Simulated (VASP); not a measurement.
# CeO2 (R-3m) in VASP: single point with r2SCAN

Aim: the single point of CeO2 with r2SCAN.

All numbers are computed with VASP 6.6.1; they aren't measurements. Logs are shortened: lines on timing, memory, paths and dates and some standing lists are left out, and cuts for length are marked.

**1. The cell of the first run**

The structure is trigonal, space group R-3m (No. 166). The conventional cell has a = 3.949 Å, b = 3.949 Å, c = 9.136 Å, α = 90.00°, β = 90.00°, γ = 120.00°. O (site symmetry 3m) has 4 Ce at 2.29 to 2.40 Å and 6 O at 2.73 to 2.75 Å within 3.0 Å. Within 3.0 Å of Ce (site symmetry -3m) lie 8 O at 2.29 to 2.40 Å.

**2. Single point, r2SCAN**

POSCAR reads:

```
CeO2
1.0
    3.9490000000      0.0000000000      0.0000000000
   -1.9745000000      3.4199343195      0.0000000000
    0.0000000000      0.0000000000      9.1360891905
O Ce
6 3
Direct
    0.0000000000      0.0000000000      0.0006935683
    0.6666666667      0.3333333333      0.1659730983
    0.3333333333      0.6666666667      0.3340269017
    0.0000000000      0.0000000000      0.4993064317
    0.6666666667      0.3333333333      0.6673602350
    0.3333333333      0.6666666667      0.8326397650
    0.3333333333      0.6666666667      0.0833333333
    0.6666666667      0.3333333333      0.4166666667
    0.0000000000      0.0000000000      0.7500000000
```

INCAR.step1 reads:

```
  PREC = Accurate
  ENCUT = 520
  ISMEAR = 0
  SIGMA = 0.01
  LREAL = F
  LASPH = T
  NELM = 80
  NBANDS = 46
  GGA = PE
  ALGO = Normal
  EDIFF = 1E-4
  LWAVE = T
  LCHARG = F
```

INCAR.step2 reads:

```
  PREC = Accurate
  ENCUT = 520
  EDIFF = 1E-6
  ISMEAR = 0
  SIGMA = 0.01
  LREAL = F
  LASPH = T
  NELM = 80
  ALGO = Normal
  ISIF = 2
  LWAVE = F
  LCHARG = F
  METAGGA = R2SCAN
  LMIXTAU = T
  NBANDS = 46
  ISTART = 1
```

KPOINTS reads:

```
regular mesh
0
Gamma
  8 8 4
```

Potentials or basis: VASP PAW PBE potentials, release 64 (O, Ce).

The run is started by

```sh
> cat potpaw_PBE.64/O/POTCAR potpaw_PBE.64/Ce/POTCAR > POTCAR
> cp INCAR.step1 INCAR
> mpirun -np 1 vasp_std > vasp.out
> cp INCAR.step2 INCAR
> mpirun -np 1 vasp_std > vasp.out
```

OUTCAR:

```text
PREC = Accurate
   ENCUT = 520
   EDIFF = 1E-6
   ISMEAR = 0
   LREAL = F
   LASPH = T
   NELM = 80
   ISIF = 2
   METAGGA = R2SCAN
   ISTART = 1

 ion  position               nearest neighbor table
   1  0.000  0.000  0.001-   9 2.29   7 2.40   7 2.40   7 2.40
   2  0.667  0.333  0.166-   8 2.29   7 2.40   7 2.40   7 2.40
   3  0.333  0.667  0.334-   7 2.29   8 2.40   8 2.40   8 2.40
   4  0.000  0.000  0.499-   9 2.29   8 2.40   8 2.40   8 2.40
   5  0.667  0.333  0.667-   8 2.29   9 2.40   9 2.40   9 2.40
   6  0.333  0.667  0.833-   7 2.29   9 2.40   9 2.40   9 2.40
   7  0.333  0.667  0.083-   6 2.29   3 2.29   2 2.40   1 2.40   2 2.40   1 2.40   1 2.40   2 2.40

   8  0.667  0.333  0.417-   5 2.29   2 2.29   3 2.40   4 2.40   3 2.40   4 2.40   4 2.40   3 2.40

   9  0.000  0.000  0.750-   1 2.29   4 2.29   5 2.40   6 2.40   6 2.40   5 2.40   5 2.40   6 2.40

  LATTYP: Found a hexagonal cell.
 ALAT       =     3.9490000000
 C/A-ratio  =     2.3135196735

  Lattice vectors:

 A1 = (   3.9490000000,   0.0000000000,   0.0000000000)
 A2 = (  -1.9745000000,   3.4199343195,   0.0000000000)
 A3 = (   0.0000000000,   0.0000000000,   9.1360891905)

Analysis of symmetry for initial positions (statically):
=====================================================================
 Subroutine PRICEL returns following result:

  LATTYP: Found a trigonal (rhomboedric) cell.
 ALAT       =     3.8042655697
 COS(alpha) =     0.4612309760

  Lattice vectors:

 A1 = (   1.9744999996,   1.1399781067,  -3.0453630641)
 A2 = (   0.0000000002,  -2.2799562131,  -3.0453630632)
 A3 = (  -1.9744999998,   1.1399781064,  -3.0453630632)

   3 primitive cells build up your supercell.

 Routine SETGRP: Setting up the symmetry group for a
 hexagonal supercell.

 Subroutine GETGRP returns: Found 12 space group operations
 (whereof  6 operations were pure point group operations)
 out of a pool of 24 trial point group operations.

The static configuration has the point symmetry C_3v.
 The point group associated with its full space group is D_3d.

Analysis of symmetry for dynamics (positions and initial velocities):
=====================================================================
 Subroutine PRICEL returns following result:

  LATTYP: Found a trigonal (rhomboedric) cell.
 ALAT       =     3.8042655697
 COS(alpha) =     0.4612309760

  Lattice vectors:

 A1 = (   1.9744999996,   1.1399781067,  -3.0453630641)
 A2 = (   0.0000000002,  -2.2799562131,  -3.0453630632)
 A3 = (  -1.9744999998,   1.1399781064,  -3.0453630632)

   3 primitive cells build up your supercell.

 Routine SETGRP: Setting up the symmetry group for a
 hexagonal supercell.

 Subroutine GETGRP returns: Found 12 space group operations
 (whereof  6 operations were pure point group operations)
 out of a pool of 24 trial point group operations.

The dynamic configuration has the point symmetry C_3v.
 The point group associated with its full space group is D_3d.

 Subroutine INISYM returns: Found 12 space group operations
 (whereof  6 operations are pure point group operations),
 and found     3 'primitive' translations

----------------------------------------------------------------------------------------

                                     Primitive cell

  volume of cell :      41.1286

  direct lattice vectors                    reciprocal lattice vectors
     1.974500000  1.139978107 -3.045363064     0.253228665  0.146201638 -0.109456024
     0.000000000 -2.279956213 -3.045363063    -0.000000000 -0.292403276 -0.109456024
    -1.974500000  1.139978106 -3.045363063    -0.253228666  0.146201638 -0.109456024

  length of vectors
     3.804265570  3.804265569  3.804265569     0.312218349  0.312218349  0.312218349

  position of ions in fractional coordinates (direct lattice)
     0.999306432  0.999306432  0.999306432
     0.500693568  0.500693568  0.500693568
     0.250000000  0.250000000  0.250000000

  ion indices of the primitive-cell ions
   primitive index   ion index
                 1           1
                 2           4
                 3           9

----------------------------------------------------------------------------------------

 KPOINTS: regular mesh

Automatic generation of k-mesh.
 Grid dimensions read from file:
 generate k-points for:    8    8    4

 Generating k-lattice:

  Cartesian coordinates                     Fractional coordinates (reciprocal lattice)
     0.031653583  0.018275205  0.000000000     0.125000000  0.000000000  0.000000000
     0.000000000  0.036550410  0.000000000     0.000000000  0.125000000  0.000000000
     0.000000000  0.000000000  0.027364006     0.000000000  0.000000000  0.250000000

  Length of vectors
     0.036550410  0.036550410  0.027364006

  Shift w.r.t. Gamma in fractional coordinates (k-lattice)
     0.000000000  0.000000000  0.000000000

 Subroutine IBZKPT returns following result:
 ===========================================

 Found     35 irreducible k-points:

 Following reciprocal coordinates:
            Coordinates               Weight
  0.000000  0.000000  0.000000      1.000000
  0.125000  0.000000  0.000000      6.000000
  0.250000  0.000000  0.000000      6.000000
  0.375000  0.000000  0.000000      6.000000
  0.500000  0.000000  0.000000      3.000000
  0.125000  0.125000  0.000000      6.000000
[... 16 lines left out ...]
 -0.125000  0.500000  0.250000     12.000000
  0.250000  0.250000  0.250000     12.000000
 [... further k-points ...]
   k-points           NKPTS =     35   k-points in BZ     NKDIM =     35   number of bands    NBANDS=     46
   number of dos      NEDOS =    301   number of ions     NIONS =      9
   total plane-waves  NPLWV =  63000
   dimension x,y,z NGX =    30 NGY =   30 NGZ =   70
   dimension x,y,z NGXF=    60 NGYF=   60 NGZF=  140
   ions per type =               6   3
   NGX,Y,Z   is equivalent  to a cutoff of  12.63, 12.63, 12.74 a.u.
   NGXF,Y,Z  is equivalent  to a cutoff of  25.26, 25.26, 25.48 a.u.
 SYSTEM =  unknown system
   PREC   = accura    normal or accurate (medium, high low for compatibility)
   ISTART =      1    job   : 0-new  1-cont  2-samecut
   ICHARG =      0    charge: 1-file 2-atom 10-const
   ISPIN  =      1    spin polarized calculation?
   LNONCOLLINEAR =      F non collinear calculations
   LSORBIT =      F    spin-orbit coupling
   LASPH  =      T    aspherical Exc in radial PAW
   ENCUT  =  520.0 eV  38.22 Ry    6.18 a.u.   7.34  7.34 16.99*2*pi/ulx,y,z
   NELM   =     80;   NELMIN=  2; NELMDL=  0     # of ELM steps
   EDIFF  = 0.1E-05   stopping-criterion for ELM
   LREAL  =      F    real-space projection
   EDIFFG = 0.1E-04   stopping-criterion for IOM
   NSW    =      0    number of steps for IOM
   IBRION =     -1    ionic relax: 0-MD 1-quasi-New 2-CG
   NFREE  =      0    steps in history (QN), initial steepest desc. (CG)
   ISIF   =      2    stress and relaxation
   ISYM   =      2    0-nonsym 1-usesym 2-fastsym
   POTIM  = 0.5000    time-step for ionic-motion
   TEBEG  =    0.0;   TEEND  =   0.0 temperature during run
   PSTRESS=    0.0 pullay stress
   NELECT =      72.0000    total number of electrons
   NUPDOWN=      -1.0000    fix difference up-down
   EMIN   =  10.00;   EMAX   =-10.00  energy-range for DOS
   EFERMI =   0.00;   METHOD = LEGACY
   ISMEAR =     0;   SIGMA  =   0.01  broadening in eV -4-tet -1-fermi 0-gaus
   EFERMI_NEDOS =   21; number of points for ismear=-14 and -15
   IALGO  =     38    algorithm
   IMIX   =      4    mixing-type and parameters
     AMIX     =   0.40;   BMIX     =  1.00
     AMIX_MAG =   1.60;   BMIX_MAG =  1.00
  volume/ion in A,a.u.               =      13.71        92.52
  Fermi-wavevector in a.u.,A,eV,Ry     =   1.368035  2.585212 25.463577  1.871520
  Thomas-Fermi vector in A             =   2.494035
   LORBIT       =      0    0 simple, 1 ext, 2 COOP (PROOUT), +10 PAW based schemes
   METAGGA = R2SCAN    functional components
   LHFCALC =     F    Hartree Fock is set to
   AEXX    =    0.0000 exact exchange contribution
   IVDW    =     0    specifies the selected vdW correction
   LEPSILON=     F    determine dielectric tensor
   LRPA    =     F    only Hartree local field effects (RPA)
 non-spin polarized calculation
 Gauss-broadening in eV      SIGMA  =   0.01
  energy-cutoff  :      520.00
  volume of cell :      123.39
 maximum number of plane-waves:      3352
 NGX is ok and might be reduce to    30
   NGX = 15   NGY = 15   NGZ = 33

 number of electron      71.9999974 magnetization

 Free energy of the ion-electron system (eV)
  ---------------------------------------------------
  ext. energy  EPLUGINS =         0.00000000
  ---------------------------------------------------
  free energy    TOTEN  =      -161.98216514 eV

  energy without entropy =     -161.98216514  energy(sigma->0) =     -161.98216514

 E-fermi :   4.7376     XC(G=0): -11.8372

 val. band max:        4.6862963556   @ k =   0.2500   0.0000   0.0000
 cond. band min:       6.7853242081   @ k =   0.5000   0.0000   0.5000
 fundamental gap:      2.0990278525
 Fermi energy:         4.7375682563

 k-point     1 :       0.0000    0.0000    0.0000
  band No.  band energies     occupation
      1     -28.9326      2.00000
      2     -28.7622      2.00000
      3     -28.7622      2.00000
      4     -14.2632      2.00000
      5     -14.2632      2.00000
      6     -12.5260      2.00000
[... 38 lines left out ...]
     45       7.1414      0.00000
     46       7.1994      0.00000

 k-point     2 :       0.1250    0.0000    0.0000
  band No.  band energies     occupation
      1     -28.9109      2.00000
      2     -28.7518      2.00000
      3     -28.7507      2.00000
      4     -14.2925      2.00000
      5     -14.2519      2.00000
      6     -12.8962      2.00000
[... 1070 lines left out ...]
 k-point    24 :       0.2500    0.2500    0.2500
  band No.  band energies     occupation
      1     -28.7519      2.00000
      2     -28.7183      2.00000
      3     -28.6844      2.00000
      4     -14.4119      2.00000
      5     -14.2940      2.00000
      6     -14.0726      2.00000
[... 38 lines left out ...]
     45       7.1290      0.00000
     46       7.1343      0.00000

 [... further k-points ...]

------------------------ aborting loop because EDIFF is reached ----------------------------------------

  FORCE on cell =-STRESS in cart. coord.  units (eV):
  Direction    XX          YY          ZZ          XY          YZ          ZX
  --------------------------------------------------------------------------------------
  -------------------------------------------------------------------------------------
  Total       -4.3958244     -4.3958244     -0.1428819     -0.0000000      0.0000000      0.0000000
  in kB      -57.0802262    -57.0802262     -1.8553364     -0.0000000      0.0000000      0.0000000
  external PRESSURE =     -38.6719296 kB  Pullay stress =       0.0000000 kB

 VOLUME and BASIS-vectors are now :
 -----------------------------------------------------------------------------
  energy-cutoff  :      520.00
  volume of cell :      123.39
      direct lattice vectors                 reciprocal lattice vectors
     3.949000000  0.000000000  0.000000000     0.253228665  0.146201638  0.000000000
    -1.974500000  3.419934319  0.000000000     0.000000000  0.292403276  0.000000000
     0.000000000  0.000000000  9.136089190     0.000000000  0.000000000  0.109456024

 POSITION                                       TOTAL-FORCE (eV/Angst)
 -----------------------------------------------------------------------------------
      0.00000      0.00000      0.00634        -0.000000     -0.000000      0.001496
      1.97450      1.13998      1.51635         0.000000      0.000000     -0.001496
     -0.00000      2.27996      3.05170        -0.000000     -0.000000      0.001496
      0.00000      0.00000      4.56171         0.000000      0.000000     -0.001496
      1.97450      1.13998      6.09706        -0.000000     -0.000000      0.001496
     -0.00000      2.27996      7.60707         0.000000      0.000000     -0.001496
     -0.00000      2.27996      0.76134         0.000000      0.000000     -0.000000
      1.97450      1.13998      3.80670        -0.000000     -0.000000     -0.000000
      0.00000      0.00000      6.85207         0.000000      0.000000     -0.000000
 -----------------------------------------------------------------------------------
    total drift:                               -0.000000      0.000000      0.000000

  FREE ENERGIE OF THE ION-ELECTRON SYSTEM (eV)
  ---------------------------------------------------
  free  energy   TOTEN  =      -161.9821651419 eV

  energy  without entropy=     -161.9821651419  energy(sigma->0) =     -161.98216514
```

Run time: 25 min. Hardware: 1 thread of Intel Xeon Platinum 8375C at 2.90GHz (Ice Lake), shared host; peak memory 0.36 GiB.

What came out:

- Free energy: -161.9822 eV
- Pressure: -3.9 GPa
- Band gap on the k mesh: 2.10 eV

Stress tensor (GPa, compression positive):
```
-5.71  0.00  0.00
 0.00 -5.71  0.00
 0.00  0.00 -0.19
```

Caveat: the stress differs along the axes, from -6 to -0 GPa; the PAW data sets were made with another functional, which shifts forces and pressure a little; spin-orbit coupling is left out, which moves the levels of the heavy elements.
